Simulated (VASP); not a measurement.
# BeCdO2 (Pna2_1) in VASP: phonons with PBE

Aim: the phonons of BeCdO2 with PBE.

All numbers are computed with VASP 6.6.1; they aren't measurements. Logs are shortened: lines on timing, memory, paths and dates and some standing lists are left out, and cuts for length are marked.

**1. The crystal as given**

Symmetry: Pna2_1, No. 33, orthorhombic system. Conventional cell: a = 5.298 Å, b = 6.477 Å, c = 5.082 Å, α = 90.00°, β = 90.00°, γ = 90.00°. Be (site symmetry 1) is surrounded by 4 O at 1.66 to 1.71 Å. Around Cd (site symmetry 1) lie 4 O at 2.23 to 2.26 Å. Around O (site symmetry 1) lie 2 Be at 1.69 to 1.71 Å. O (site symmetry 1) is surrounded by 2 Be at 1.66 to 1.67 Å.

The cell was built by a generator and needn't be a form met in nature.

**2. Phonons, PBE**

File POSCAR:

```
BeCdO2
1.0
    5.2982700000      0.0000000000      0.0000000000
    0.0000000000      6.4773400000      0.0000000000
    0.0000000000      0.0000000000      5.0816300000
Be Cd O
4 4 8
Direct
    0.4378150000      0.6249080000      0.5030960000
    0.9378150000      0.8750920000      0.5030960000
    0.5621850000      0.3750920000      0.0030960000
    0.0621850000      0.1249080000      0.0030960000
    0.9096590000      0.3780050000      0.4969190000
    0.5903410000      0.8780050000      0.9969190000
    0.4096590000      0.1219950000      0.4969190000
    0.0903410000      0.6219950000      0.9969190000
    0.1273340000      0.6722590000      0.4345710000
    0.5282180000      0.4247250000      0.3234990000
    0.6273340000      0.8277410000      0.4345710000
    0.0282180000      0.0752750000      0.3234990000
    0.8726660000      0.3277410000      0.9345710000
    0.4717820000      0.5752750000      0.8234990000
    0.3726660000      0.1722590000      0.9345710000
    0.9717820000      0.9247250000      0.8234990000
```

File INCAR.step1:

```
SYSTEM = BeCdO2
  PREC = Accurate
  ENCUT = 520
  EDIFF = 1E-8
  ISMEAR = 0
  SIGMA = 0.03
  LREAL = .False.
  LASPH = .True.
  NELM = 80
  ALGO = Fast
  ISIF = 3
  LWAVE = .False.
  LCHARG = .False.
  GGA = PE
  KPAR = 8
  IBRION = 2
  NSW = 40
  EDIFFG = -0.002
```

File INCAR.step2:

```
SYSTEM = BeCdO2
  PREC = Accurate
  ENCUT = 520
  EDIFF = 1E-8
  ISMEAR = 0
  SIGMA = 0.03
  LREAL = .False.
  LASPH = .True.
  NELM = 80
  ALGO = Fast
  ISIF = 2
  LWAVE = .False.
  LCHARG = .False.
  GGA = PE
  KPAR = 8
  IBRION = 6
  NFREE = 2
  POTIM = 0.015
  NSW = 1
```

File KPOINTS:

```
regular mesh
0
Gamma
  4 4 4
  0 0 0
```

Potentials or basis: VASP PAW PBE potentials, release 64 (Be, Cd, O).

Command:

```console
cat potpaw_PBE.64/Be/POTCAR potpaw_PBE.64/Cd/POTCAR potpaw_PBE.64/O/POTCAR > POTCAR
cp INCAR.step1 INCAR
mpirun -np 8 vasp_std > vasp.out
cp CONTCAR POSCAR
cp INCAR.step2 INCAR
mpirun -np 8 vasp_std > vasp.out
```

OUTCAR:

```text
SYSTEM = BeCdO2
   PREC = Accurate
   ENCUT = 520
   EDIFF = 1E-8
   ISMEAR = 0
   LREAL = .False.
   LASPH = .True.
   NELM = 80
   ISIF = 2
   GGA = PE
   IBRION = 6
   NFREE = 2
   POTIM = 0.015
   NSW = 1

 ion  position               nearest neighbor table
   1  0.437  0.625  0.503-  10 1.66  14 1.67  11 1.69   9 1.71   5 2.97
   2  0.937  0.875  0.503-  12 1.66  16 1.67   9 1.69  11 1.71   7 2.97
   3  0.563  0.375  0.003-  14 1.66  10 1.67  15 1.69  13 1.71   8 2.97
   4  0.063  0.125  0.003-  16 1.66  12 1.67  13 1.69  15 1.71   6 2.97
   5  0.909  0.378  0.497-  10 2.23  12 2.24   9 2.25  13 2.26   1 2.97   7 3.12   7 3.12   8 3.15
                             8 3.15
   6  0.591  0.878  0.997-  16 2.23  14 2.24  15 2.25  11 2.26   4 2.97   8 3.12   8 3.12   7 3.15
                             7 3.15
   7  0.409  0.122  0.497-  12 2.23  10 2.24  11 2.25  15 2.26   2 2.97   5 3.12   5 3.12   6 3.15
                             6 3.15
   8  0.091  0.622  0.997-  14 2.23  16 2.24  13 2.25   9 2.26   3 2.97   6 3.12   6 3.12   5 3.15
                             5 3.15
   9  0.127  0.672  0.435-   2 1.69   1 1.71   5 2.25   8 2.26
  10  0.528  0.425  0.323-   1 1.66   3 1.67   5 2.23   7 2.24
  11  0.627  0.828  0.435-   1 1.69   2 1.71   7 2.25   6 2.26
  12  0.028  0.075  0.323-   2 1.66   4 1.67   7 2.23   5 2.24
  13  0.873  0.328  0.935-   4 1.69   3 1.71   8 2.25   5 2.26
  14  0.472  0.575  0.823-   3 1.66   1 1.67   8 2.23   6 2.24
  15  0.373  0.172  0.935-   3 1.69   4 1.71   6 2.25   7 2.26
  16  0.972  0.925  0.823-   4 1.66   2 1.67   6 2.23   8 2.24

  LATTYP: Found a simple orthorhombic cell.
 ALAT       =     5.0823396494
 B/A-ratio  =     1.0428217738
 C/A-ratio  =     1.2744813265

  Lattice vectors:

 A1 = (   0.0000000000,   0.0000000000,   5.0823396494)
 A2 = (   5.2999744483,   0.0000000000,   0.0000000000)
 A3 = (   0.0000000000,   6.4773469779,   0.0000000000)

Analysis of symmetry for initial positions (statically):
=====================================================================
 Subroutine PRICEL returns:
 Original cell was already a primitive cell.

 Routine SETGRP: Setting up the symmetry group for a
 simple orthorhombic supercell.

 Subroutine GETGRP returns: Found  4 space group operations
 (whereof  1 operations were pure point group operations)
 out of a pool of  8 trial point group operations.

[... 347 lines left out ...]

 number of electron     104.0000016 magnetization

------------------------ aborting loop because EDIFF is reached ----------------------------------------
[... 95 lines left out ...]
--------------------------------------- Ionic step       25  -------------------------------------------

 number of electron     104.0000009 magnetization

 Free energy of the ion-electron system (eV)
  ---------------------------------------------------
  ext. energy  EPLUGINS =         0.00000000
  ---------------------------------------------------
  free energy    TOTEN  =       -86.70979250 eV

  energy without entropy =      -86.70979250  energy(sigma->0) =      -86.70979250

 E-fermi :   1.8837     XC(G=0): -10.9820

 val. band max:        1.7086114446   @ k =   0.0000   0.5000   0.5000
 cond. band min:       3.0818006758   @ k =   0.0000   0.0000   0.0000
 fundamental gap:      1.3731892311
 Fermi energy:         1.8837289318

 k-point     1 :       0.0000    0.0000    0.0000
  band No.  band energies     occupation
      1     -15.8473      2.00000
      2     -15.1585      2.00000
      3     -15.0752      2.00000
      4     -14.6867      2.00000
      5     -14.6770      2.00000
      6     -14.6542      2.00000
[... 1549 lines left out ...]
     61      11.2273      0.00000
     62      11.2397      0.00000

 [... further k-points ...]

------------------------ aborting loop because EDIFF is reached ----------------------------------------

  FORCE on cell =-STRESS in cart. coord.  units (eV):
  Direction    XX          YY          ZZ          XY          YZ          ZX
  --------------------------------------------------------------------------------------
  -------------------------------------------------------------------------------------
  Total       -0.0619174     -0.0696708      0.0735237      0.0074147      0.0092709     -0.0153710
  in kB       -0.5685760     -0.6397741      0.6751544      0.0680880      0.0851334     -0.1411492
  external PRESSURE =      -0.1777319 kB  Pullay stress =       0.0000000 kB
[... 31 lines left out ...]
  FREE ENERGIE OF THE ION-ELECTRON SYSTEM (eV)
  ---------------------------------------------------
  free  energy   TOTEN  =       -86.7097924957 eV

  energy  without entropy=      -86.7097924957  energy(sigma->0) =      -86.70979250

 INTERNAL STRAIN TENSORS FROM DISPLACED ATOMS
 ============================================

 INTERNAL STRAIN TENSOR FOR ION    1 for displacements in x,y,z  (eV/Angst):
          X           Y           Z          XY          YZ          ZX
  --------------------------------------------------------------------------------
  x     0.99212     1.95691    -0.96494    -2.11585     0.16561    -0.32096
  y    -2.33123    -1.08870     1.21772     1.20876    -0.84913    -0.01174
  z     0.48162    -1.69492     1.74683     0.39061     0.60045    -0.38414
[... 8 lines left out ...]
 INTERNAL STRAIN TENSOR FOR ION   16 for displacements in x,y,z  (eV/Angst):
          X           Y           Z          XY          YZ          ZX
  --------------------------------------------------------------------------------
  x    -7.85681     3.00850    -1.02680    -0.26298     0.88459     2.72096
  y    -2.24788     0.80280    -1.21309     4.59331     4.26603     0.89497
  z     3.36509     4.83374    -4.09666     0.54051    -0.44056    -0.93764

 Eigenvectors and eigenvalues of the dynamical matrix
   1 f  =   22.643155 THz   142.271141 2PiTHz  755.294364 cm-1    93.644524 meV
   2 f  =   21.020002 THz   132.072570 2PiTHz  701.151807 cm-1    86.931706 meV
   3 f  =   20.846884 THz   130.984838 2PiTHz  695.377214 cm-1    86.215748 meV
   4 f  =   20.322462 THz   127.689792 2PiTHz  677.884351 cm-1    84.046910 meV
   5 f  =   20.319923 THz   127.673843 2PiTHz  677.799679 cm-1    84.036412 meV
   6 f  =   20.313826 THz   127.635532 2PiTHz  677.596291 cm-1    84.011195 meV
[... 37 lines left out ...]
  44 f  =    2.573314 THz    16.168612 2PiTHz   85.836531 cm-1    10.642369 meV
  45 f  =    2.380117 THz    14.954717 2PiTHz   79.392160 cm-1     9.843369 meV
  46 f/i=    0.005518 THz     0.034672 2PiTHz    0.184066 cm-1     0.022821 meV
  47 f/i=    0.006649 THz     0.041776 2PiTHz    0.221783 cm-1     0.027498 meV
  48 f/i=    0.008353 THz     0.052481 2PiTHz    0.278612 cm-1     0.034543 meV

 ELASTIC MODULI CONTR FROM IONIC RELAXATION (kBar)
 Direction    XX          YY          ZZ          XY          YZ          ZX
 --------------------------------------------------------------------------------
 XX        -658.1165    184.9651    153.1495     -0.0000     -0.0000      0.0000
 YY         184.9651   -430.9442    253.2279     -0.0000      0.0000     -0.0000
 ZZ         153.1495    253.2279   -413.9140      0.0000      0.0000     -0.0000
 XY          -0.0000     -0.0000      0.0000   -258.1076      0.0000     -0.0000
 YZ           0.0000     -0.0000     -0.0000      0.0000   -139.3212     -0.0000
 ZX           0.0000     -0.0000     -0.0000      0.0000     -0.0000   -139.3753
 --------------------------------------------------------------------------------
```

Wall time 13 min (8 MPI ranks of Intel Xeon 6975P-C (Granite Rapids), shared host); peak memory 0.68 GiB.

Results:

| Quantity | Value |
| --- | --- |
| Highest phonon frequency at Γ, LO-TO splitting left out | 755 cm⁻¹ |

The path:
```csv
step,energy change (eV),largest force (eV/Å),pressure (GPa),volume (Å³)
1,0.0000,0.0099,0.06,174.39
2,0.0000,0.0064,-0.03,174.50
3,0.0000,0.0063,-0.03,174.50
4,-0.0001,0.0061,-0.02,174.49
5,-0.0001,0.0080,0.02,174.44
6,-0.0001,0.0057,0.01,174.45
7,-0.0001,0.0038,0.00,174.47
8,-0.0001,0.0022,0.00,174.47
9,-0.0001,0.0019,0.00,174.48
```

Phonon frequencies in cm⁻¹ (negative: imaginary):
| q point | frequencies |
| --- | --- |
| (0.000, 0.000, 0.000) | 0 0 0 79 86 91 93 108 122 123 127 131 219 220 251 306 306 333 339 366 368 372 377 407 416 428 446 475 476 485 511 520 524 534 572 581 585 587 628 637 639 653 678 678 678 695 701 755 |
